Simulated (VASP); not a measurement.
Method: LDA (Ceperley-Alder, Perdew-Zunger), VASP's LDA PAW potentials (set 64) (plane waves; VASP).

The input files of a VASP run:

**KPOINTS**
```
Automatic mesh
0
G
  6 6 6
0 0 0
```

INCAR:
```
SYSTEM = Mg2Si
PREC = Accurate
ENCUT = 500
EDIFF = 1E-6
NELM = 100
ALGO = Normal
LREAL = .FALSE.
LASPH = .TRUE.
ISMEAR = 0
SIGMA = 0.05
LWAVE = .FALSE.
LCHARG = .FALSE.
IBRION = 2
ISIF = 3
NSW = 40
EDIFFG = -0.02
```

### POSCAR
```
Mg2Si
1.0
  0.0000000000   3.1251673371   3.1251673371
  3.1251673371   0.0000000000   3.1251673371
  3.1251673371   3.1251673371   0.0000000000
Mg Si
2 1
Direct
  0.2500000000   0.2500000000   0.2500000000
  0.7500000000   0.7500000000   0.7500000000
  1.0000000000   0.0000000000   1.0000000000
```

POTCAR, in this order: Mg Si (LDA.64 set). Program: vasp_std.

Task: What will the output report for the number of irreducible k-points (NKPTS), largest plane-wave count, number of space-group operations, FFT grid (NGX, NGY, NGZ)?

Result: 
The number of irreducible k-points (NKPTS) comes out as 16, the largest plane-wave count comes out as 1572 and the number of space-group operations is 48. The FFT grid (NGX, NGY, NGZ) comes out as 32 × 32 × 32.

The compound is Mg2Si in the antifluorite structure. It was relaxed first.
